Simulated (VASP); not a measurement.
Computed with PBE GGA, VASP's PBE PAW potentials (set 64) (plane waves; VASP 6.6.1).

A VASP calculation is set up with these files.

INCAR:
```
SYSTEM = Ga4In4P8
PREC = Accurate; ENCUT = 400; LREAL = Auto
LASPH = .True.
EDIFF = 1E-6; NELM = 100; ALGO = Normal
LMAXMIX = 4
ISMEAR = 0; SIGMA = 0.05
GGA = PE
IBRION = 2; NSW = 60; ISIF = 3
EDIFFG = -0.02
LWAVE = .False.; LCHARG = .False.
```

### KPOINTS
```
Automatic mesh
0
Gamma
3 3 3
0 0 0
```

### POSCAR
```
Ga4In4P8
1.0
 -0.0029776766   5.7322914939   5.7250689665
  5.7322914939  -0.0029776766   5.7250689665
  5.7293138172   5.7293138172   0.0000000000
In P Ga
4 8 4
Cart
  5.7290382421  11.4589032090   5.7262152369
  2.8631680703   5.7308026556   8.5846997921
  5.7278249789   8.5954595642   8.5846997921
  5.7266117152   5.7320159188   5.7262152369
  1.4333679673   1.5533544376   1.4303716548
  4.1759593797   4.2959458500   1.4303716548
  4.2340976493   1.4952161686   4.3565577777
  7.2275076624   4.2311199726   4.3565577777
  1.4884410435   4.2408727744   4.2372556498
  4.2378950977   7.2207325373   4.2372556498
  4.2959458500   4.1759593797   7.1554406213
  7.2826682548   7.1626817845   7.1554406213
  8.5928173369   2.8658102976   5.7277741646
  5.7308026556   2.8631680703   8.5822368354
  8.5954595642   5.7278249789   8.5822368354
  8.5981017915   8.5898396602   5.7277741646
```

POTCAR, in this order: In_d P Ga_d (PBE.64 set). Program: vasp_std.

The resulting files:

OSZICAR:
```
       N       E                     dE             d eps       ncg     rms          rms(c)
DAV:   1     0.145856468163E+04    0.14586E+04   -0.52939E+04  1406   0.185E+03
DAV:   2     0.214618966527E+03   -0.12439E+04   -0.12084E+04  1440   0.545E+02
DAV:   3    -0.463628852222E+02   -0.26098E+03   -0.24583E+03  1588   0.221E+02
DAV:   4    -0.710349966114E+02   -0.24672E+02   -0.24226E+02  1768   0.641E+01
DAV:   5    -0.722394953329E+02   -0.12045E+01   -0.11970E+01  2066   0.148E+01    0.149E+01
DAV:   6    -0.696864090079E+02    0.25531E+01   -0.55940E+00  1948   0.171E+01    0.810E+00
DAV:   7    -0.695416643612E+02    0.14474E+00   -0.28216E+00  1986   0.531E+00    0.327E+00
DAV:   8    -0.695389580280E+02    0.27063E-02   -0.50674E-01  1868   0.532E+00    0.126E+00
DAV:   9    -0.695342723739E+02    0.46857E-02   -0.74519E-02  1810   0.314E+00    0.648E-01
DAV:  10    -0.695368881891E+02   -0.26158E-02   -0.13338E-02  1956   0.139E+00    0.332E-01
DAV:  11    -0.695375279517E+02   -0.63976E-03   -0.49550E-03  1962   0.423E-01    0.159E-01
DAV:  12    -0.695375333179E+02   -0.53663E-05   -0.62621E-04  2092   0.193E-01    0.498E-02
DAV:  13    -0.695375659144E+02   -0.32597E-04   -0.12984E-04  1834   0.616E-02    0.201E-02
DAV:  14    -0.695375720441E+02   -0.61297E-05   -0.30567E-05  1552   0.296E-02    0.509E-03
DAV:  15    -0.695375717369E+02    0.30724E-06   -0.28702E-06  1210   0.333E-02
   1 F= -.69537572E+02 E0= -.69537572E+02  d E =-.695376E+02
       N       E                     dE             d eps       ncg     rms          rms(c)
DAV:   1    -0.695458694022E+02   -0.82974E-02   -0.29036E-01  2112   0.389E+00    0.598E-01
DAV:   2    -0.695398657072E+02    0.60037E-02   -0.26514E-02  1986   0.140E+00    0.237E-01
DAV:   3    -0.695384450569E+02    0.14207E-02   -0.43447E-03  2072   0.569E-01    0.927E-02
DAV:   4    -0.695383773535E+02    0.67703E-04   -0.66291E-04  1690   0.213E-01    0.632E-02
DAV:   5    -0.695383297609E+02    0.47593E-04   -0.10170E-04  1880   0.112E-01    0.216E-02
DAV:   6    -0.695383241264E+02    0.56345E-05   -0.30331E-05  1696   0.666E-02    0.818E-03
DAV:   7    -0.695383255215E+02   -0.13951E-05   -0.19353E-05  1426   0.212E-02    0.367E-03
DAV:   8    -0.695383258276E+02   -0.30601E-06   -0.89784E-07   872   0.127E-02
   2 F= -.69538326E+02 E0= -.69538326E+02  d E =-.754091E-03
```

File OUTCAR:
```
------------------------ aborting loop because EDIFF is reached ----------------------------------------
  FORCE on cell =-STRESS in cart. coord.  units (eV):
  Direction    XX          YY          ZZ          XY          YZ          ZX
  --------------------------------------------------------------------------------------
  Total       -0.1188321     -0.1188321     -0.1851668     -0.0742465     -0.0000000     -0.0000000
  in kB       -0.5047047     -0.5047047     -0.7864419     -0.3153405     -0.0000000     -0.0000000
  external PRESSURE =      -0.5986171 kB  Pullay stress =       0.0000000 kB
  volume of cell :      377.23
      direct lattice vectors                 reciprocal lattice vectors
    -0.001431222  5.737914525  5.728870202    -0.087117944  0.087117944  0.087277244
     5.737914525 -0.001431222  5.728870202     0.087117944 -0.087117944  0.087277244
     5.736483303  5.736483303  0.000000000     0.087161415  0.087161415 -0.087277244
 POSITION                                       TOTAL-FORCE (eV/Angst)
 -----------------------------------------------------------------------------------
      5.73877     11.47068      5.72953         0.005659     -0.005659     -0.001428
      2.86753      5.73720      8.58808        -0.000000     -0.000000     -0.006522
      5.73577      8.60544      8.58808        -0.000000     -0.000000     -0.006522
      5.73277      5.74020      5.72953        -0.005659      0.005659     -0.001428
      1.43515      1.55360      1.43160        -0.003983     -0.014759     -0.003967
      4.18288      4.30133      1.43160         0.014759      0.003983     -0.003967
      4.23922      1.49726      4.36004         0.005657     -0.005657     -0.003165
      7.23518      4.23779      4.36004        -0.005657      0.005657     -0.003165
      1.49019      4.24630      4.24154        -0.007859      0.007859      0.010122
      4.24486      7.22810      4.24154         0.007859     -0.007859      0.010122
      4.30133      4.18288      7.16047         0.003983      0.014759     -0.003967
      7.29009      7.17164      7.16047        -0.014759     -0.003983     -0.003967
      8.60303      2.86994      5.73130         0.007869     -0.007869      0.002383
      5.73720      2.86753      8.58838         0.000000      0.000000      0.006542
      8.60544      5.73577      8.58838         0.000000      0.000000      0.006542
      8.60785      8.60160      5.73130        -0.007869      0.007869      0.002383
 -----------------------------------------------------------------------------------
    total drift:                                0.000016      0.000016      0.001964
  FREE ENERGIE OF THE ION-ELECTRON SYSTEM (eV)
  ---------------------------------------------------
  free  energy   TOTEN  =       -69.5383258276 eV

  energy  without entropy=      -69.5383258276  energy(sigma->0) =      -69.53832583

 reached required accuracy - stopping structural energy minimisation
```
(Selected blocks of OUTCAR.)

CONTCAR:
```
Ga4In4P8
   1.00000000000000
    -0.0014312216803626    5.7379145249455270    5.7288702021634430
     5.7379145249455270   -0.0014312216803626    5.7288702021634430
     5.7364833031649738    5.7364833031649738    0.0000000000000664
  In              P               Ga
     4     8     4
Direct
     0.9994109733544484    0.0007049527551260    0.9999420368952083
     0.9995442164758163    0.4995442164758163    0.0004557835241837
     0.9995442164758163    0.4995442164758163    0.5004557835241837
     0.5007049527551261    0.4994109733544484    0.4999420368952084
     0.1352654978926044    0.1146273876246588    0.1355576625704495
     0.1352654978926044    0.1146273876246588    0.6145494519122873
     0.1416590787513516    0.6194061645211193    0.1194673784137654
     0.1194061645211193    0.6416590787513516    0.6194673784137654
     0.6102961414448466    0.1300832631265632    0.1298102977642925
     0.6300832631265632    0.1102961414448465    0.6298102977642925
     0.6146273876246588    0.6352654978926043    0.1145494519122872
     0.6146273876246588    0.6352654978926043    0.6355576625704495
     0.0007572418463792    0.9996669585039343    0.4997878998248468
     0.4995705109050407    0.9995705109050407    0.0004294890949593
     0.4995705109050407    0.9995705109050407    0.5004294890949593
     0.4996669585039343    0.5007572418463792    0.9997878998248468
```
